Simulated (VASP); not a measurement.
These are PBE GGA, VASP's PBE PAW potentials (set 64) (plane waves; VASP) values and carry that method's errors.

VASP ran on this input.

### INCAR
```
ALGO=Fast
EDIFF=1E-6
ENCUT=400
GGA=PE
ISMEAR=0
ISPIN=2
ISYM=0
LASPH=.TRUE.
LCHARG=.FALSE.
LHYPERFINE=.TRUE.
LMAXMIX=4
LORBIT=11
LREAL=Auto
LWAVE=.TRUE.
MAGMOM=73*0.0137
NELECT=661.0
NELM=100
NELMIN=4
NUPDOWN=1
PREC=Normal
SIGMA=0.05
SYSTEM=Zn37O36
```

POSCAR:
```
Zn37O36
1
    4.9323206973    -8.5430314063     0.0000000000
    4.9323206973     8.5430314063     0.0000000000
    0.0000000000     0.0000000000    10.5847754337
Zn O
37 36
Direct
  0.2208924445   0.1086435148   0.2447467848
  0.1087094895   0.2208122280   0.0030230612
  0.2126311956   0.0915883594   0.7651597281
  0.1020632106   0.2176664043   0.4833015144
  0.2208536041   0.4453804506   0.2447381801
  0.1085186936   0.5579109784   0.0038560832
  0.2125467064   0.4537055506   0.7650523644
  0.1098252672   0.5565803251   0.4988709243
  0.2231194001   0.7781854159   0.2514483777
  0.1084042930   0.8833623611   0.0039555421
  0.2228535566   0.7778451167   0.7503803170
  0.1098412084   0.8864910950   0.4989289596
  0.5572288295   0.1092742666   0.2459379900
  0.4456658874   0.2207304175   0.0032783568
  0.5574643402   0.1089963847   0.7517382409
  0.4486596226   0.2174987383   0.4824839565
  0.5574738629   0.4453962948   0.2447833893
  0.4455060670   0.5578260344   0.0031798777
  0.5748767974   0.4538957744   0.7652407043
  0.4486711353   0.5644363613   0.4831968408
  0.5570399259   0.7808428654   0.2461032242
  0.4436551743   0.8882920110   0.9990259260
  0.5573565097   0.7813271467   0.7515596103
  0.4436406683   0.8883914911   0.5004821012
  0.8857887173   0.1094997436   0.2460593939
  0.7782616417   0.2228647886   0.9990202141
  0.8849675933   0.1089800061   0.7516663610
  0.7779786670   0.2226235193   0.5005537131
  0.8881963366   0.4433964483   0.2515378244
  0.7827837932   0.5579066297   0.0040750634
  0.8884231993   0.4434298754   0.7503530613
  0.7797730373   0.5565007969   0.4989179135
  0.8881784936   0.7781622614   0.2516456914
  0.7781006645   0.8883823756   0.9991594372
  0.8884452389   0.7779396409   0.7505066586
  0.7780743757   0.8884379815   0.5006008592
  0.3335764636   0.3328654114   0.6186150223
  0.2186129149   0.1042887644   0.4341346904
  0.1098606511   0.2214789118   0.1917926456
  0.2213607436   0.1091334410   0.9486718657
  0.1120523201   0.2224704749   0.6967307001
  0.2187855680   0.4475731537   0.4341394873
  0.1095959107   0.5567850016   0.1912546439
  0.2213491734   0.4450435021   0.9484365600
  0.1091685144   0.5571267785   0.6880279561
  0.2230126106   0.7780906792   0.4405638019
  0.1095278429   0.8859809673   0.1913078376
  0.2219335439   0.7774196559   0.9383139520
  0.1090164490   0.8847559552   0.6880649855
  0.5581037509   0.1083396860   0.4365953896
  0.4449245935   0.2213478539   0.1920871864
  0.5555036146   0.1110151386   0.9397307829
  0.4439615940   0.2225294750   0.6969061785
  0.5617444443   0.4475549486   0.4342641017
  0.4448135425   0.5566377072   0.1918775720
  0.5570350406   0.4450168363   0.9487279846
  0.4439309748   0.5543523854   0.6966377479
  0.5580418423   0.7826734188   0.4368072707
  0.4432896934   0.8882431408   0.1879239106
  0.5554046486   0.7773786929   0.9395594374
  0.4443424066   0.8886524375   0.6889990499
  0.8837031804   0.1083723053   0.4367329500
  0.7783162519   0.2231677462   0.1880031531
  0.8891402120   0.1110755085   0.9395941741
  0.7777436109   0.2220282543   0.6890174191
  0.8881713290   0.4432313726   0.4406836339
  0.7801765524   0.5567812057   0.1914274046
  0.8889720677   0.4446105967   0.9382672666
  0.7815426073   0.5573350746   0.6880168846
  0.8882369586   0.7779571771   0.4406797051
  0.7781794988   0.8884059087   0.1880520328
  0.8889007692   0.7774150850   0.9384303620
  0.7777054614   0.8886726941   0.6890980079
```

File KPOINTS:
```
Automatic mesh
0
Gamma
1 1 1
0 0 0
```

POTCAR, in this order: Zn O (PBE.64 set). Program: vasp_gam. Read from the step before: WAVECAR.

The resulting files:

OSZICAR:
```
       N       E                     dE             d eps       ncg     rms          rms(c)
DAV:   1    -0.316462365327E+03   -0.31646E+03   -0.82145E-06  1784   0.410E-02    0.560E-03
RMM:   2    -0.316462364951E+03    0.37599E-06   -0.43717E-06  1539   0.640E-03    0.174E-03
RMM:   3    -0.316462364868E+03    0.83746E-07   -0.40365E-07  1042   0.159E-03    0.819E-04
RMM:   4    -0.316462364844E+03    0.23807E-07   -0.10479E-07   953   0.730E-04
   1 F= -.31646236E+03 E0= -.31646236E+03  d E =-.353386E-14  mag=     1.0000
```

### OUTCAR
```
------------------------ aborting loop because EDIFF is reached ----------------------------------------
  FORCE on cell =-STRESS in cart. coord.  units (eV):
  Direction    XX          YY          ZZ          XY          YZ          ZX
  --------------------------------------------------------------------------------------
  Total        3.8307654      4.3108415      4.1388471      0.0214939     -0.0179289     -0.0105567
  in kB        6.8805188      7.7427936      7.4338708      0.0386056     -0.0322025     -0.0189610
  external PRESSURE =       7.3523944 kB  Pullay stress =       0.0000000 kB
  volume of cell :      892.02
      direct lattice vectors                 reciprocal lattice vectors
     4.932320697 -8.543031406  0.000000000     0.101372159 -0.058527234  0.000000000
     4.932320697  8.543031406  0.000000000     0.101372159  0.058527234  0.000000000
     0.000000000  0.000000000 10.584775434     0.000000000  0.000000000  0.094475316
 POSITION                                       TOTAL-FORCE (eV/Angst)
 -----------------------------------------------------------------------------------
      1.62538     -0.95895      2.59059        -0.007161     -0.003010     -0.009433
      1.62531      0.95770      0.03200        -0.009325      0.002604      0.008933
      1.50051     -1.03407      8.09904        -0.002975      0.001510      0.019616
      1.57701      0.98760      5.11564         0.015313     -0.002819     -0.001860
      3.28608      1.91814      2.59050         0.001082      0.005426     -0.000353
      3.28704      3.83917      0.04082        -0.003575      0.011226      0.005095
      3.28617      2.06023      8.09791         0.004798      0.000453      0.004955
      3.28693      3.81664      5.28044        -0.004382     -0.019145      0.006054
      4.93876      4.74195      2.66152        -0.016944      0.006591     -0.010219
      4.89171      6.62049      0.04187         0.001887      0.001986      0.000338
      4.93577      4.74131      7.94261        -0.010349      0.005176      0.014300
      4.91423      6.63494      5.28105         0.009017      0.004699      0.004362
      3.28741     -3.82689      2.60320         0.001297      0.000263      0.006186
      3.28688     -1.92163      0.03470        -0.002293     -0.000657      0.009387
      3.28720     -3.83128      7.95698        -0.002508      0.018242      0.003696
      3.28571     -1.97481      5.10698        -0.002831     -0.002246     -0.002255
      4.94648     -0.95748      2.59098         0.006342     -0.006246     -0.004310
      4.94876      0.95955      0.03366         0.011895      0.003348      0.001608
      5.07424     -1.03354      8.09990        -0.003515      0.006181      0.019127
      4.99697      0.98899      5.11453        -0.025285     -0.011231      0.003456
      6.59887      1.91196      2.60495        -0.000032      0.002078      0.006433
      6.56959      3.79855     10.57447        -0.002723      0.000286      0.012162
      6.60282      1.91339      7.95509        -0.016078     -0.007644      0.009932
      6.57001      3.79952      5.29749        -0.017935      0.007619     -0.008742
      4.90908     -6.63186      2.60448        -0.002187      0.004443      0.008054
      4.93788     -4.74477     10.57440         0.000760      0.003512      0.019158
      4.90247     -6.62929      7.95622         0.021564     -0.013326      0.005917
      4.93529     -4.74442      5.29825         0.017567      0.010445     -0.011003
      6.56784     -3.79994      2.66247         0.013901     -0.000557     -0.008025
      6.61272     -1.92113      0.04313         0.008138     -0.005722     -0.004257
      6.56913     -3.80159      7.94232         0.019068      0.010970      0.010385
      6.59093     -1.90742      5.28093        -0.019505     -0.000229      0.003645
      8.21893     -0.93987      2.66361         0.003584     -0.015456     -0.016230
      8.21963      0.94214     10.57588        -0.003205     -0.000460      0.008055
      8.21914     -0.94405      7.94394        -0.002115     -0.008944      0.017422
      8.21977      0.94284      5.29875        -0.003605     -0.018672     -0.008911
      3.28711     -0.00607      6.54790         0.003877      0.012330     -0.013153
      1.59265     -0.97667      4.59522         0.012576      0.007394     -0.004235
      1.63427      0.95356      2.03008        -0.000020      0.001713      0.002984
      1.63010     -0.95876     10.04148        -0.010643     -0.006966     -0.010276
      1.64997      0.94331      7.37474        -0.001836     -0.001470     -0.001603
      3.28669      1.95454      4.59527        -0.000774     -0.021740     -0.001676
      3.28680      3.82035      2.02439        -0.002905     -0.002510     -0.013744
      3.28686      1.91103     10.03899        -0.001409      0.009804      0.005170
      3.28638      3.82692      7.28262         0.000986     -0.012504     -0.001581
      4.93776      4.74205      4.66327         0.010492     -0.002807     -0.004538
      4.91017      6.63326      2.02495        -0.004720      0.003088     -0.011740
      4.92913      4.74554      9.93184         0.000841     -0.000005      0.006434
      4.90160      6.62717      7.28301         0.018785      0.009213     -0.000010
      3.28711     -3.84235      4.62126        -0.005568      0.010754      0.007720
      3.28627     -1.91002      2.03320         0.003880      0.003890      0.001356
      3.28748     -3.79728      9.94684         0.001041     -0.018656     -0.023283
      3.28735     -1.89170      7.37660        -0.001112     -0.007588      0.001828
      4.97819     -0.97552      4.59659        -0.003443      0.003141     -0.009818
      4.93948      0.95532      2.03098         0.005489      0.000101      0.007769
      4.94244     -0.95698     10.04207         0.013136     -0.008071     -0.010259
      4.92385      0.94333      7.37375        -0.006554     -0.002845     -0.001803
      6.61284      1.91903      4.62351         0.022565      0.009479     -0.003916
      6.56755      3.80125      1.98913        -0.011424     -0.004348      0.004577
      6.57371      1.89633      9.94503         0.016964      0.005605     -0.019191
      6.57476      3.79575      7.29290         0.019284     -0.004464     -0.002199
      4.89323     -6.62368      4.62272        -0.010803     -0.003632      0.003584
      4.93964     -4.74265      1.98997         0.011272      0.005053     -0.004594
      4.93338     -6.64703      9.94539        -0.021072      0.008295     -0.018153
      4.93120     -4.74749      7.29309        -0.021402     -0.008029     -0.000140
      6.56691     -3.80114      4.66454        -0.001953      0.001546     -0.008377
      6.59430     -1.90847      2.02622         0.003606      0.000015     -0.012927
      6.57766     -3.79619      9.93135        -0.003555     -0.001215      0.013278
      6.60377     -1.91541      7.28250        -0.012847      0.005706      0.004067
      8.21820     -0.94212      4.66450         0.006282      0.010846     -0.004843
      8.22013      0.94167      1.99049        -0.006966     -0.013317      0.001501
      8.21880     -0.95243      9.93307        -0.001333      0.002803      0.005526
      8.21911      0.94800      7.29395         0.001575      0.018701     -0.006413
 -----------------------------------------------------------------------------------
    total drift:                                0.013376      0.011468      0.013187
  FREE ENERGIE OF THE ION-ELECTRON SYSTEM (eV)
  ---------------------------------------------------
  free  energy   TOTEN  =      -316.4623648439 eV

  energy  without entropy=     -316.4623648439  energy(sigma->0) =     -316.46236484

 total charge

# of ion       s       p       d       tot
------------------------------------------
    1        0.458   0.468   9.895  10.822
    2        0.457   0.460   9.894  10.811
    3        0.472   0.458   9.883  10.814
    4        0.477   0.447   9.870  10.794
    5        0.458   0.468   9.895  10.821
    6        0.461   0.462   9.892  10.815
    7        0.472   0.459   9.884  10.815
    8        0.458   0.468   9.896  10.821
    9        0.459   0.461   9.893  10.813
   10        0.461   0.462   9.892  10.816
   11        0.458   0.464   9.894  10.817
...
```
(Selected blocks of OUTCAR.)

At this cut-off the stress carries a Pulay error, which pulls relaxed volumes low. The cell is charged, with a uniform compensating background.  The supercell is sampled at Γ alone, which is coarse: total energies, pressure and levels can be off, energies of defects by several tenths of an eV.

The cell is a supercell with a defect, built from ZnO (wurtzite): Zn_i, charge -1.
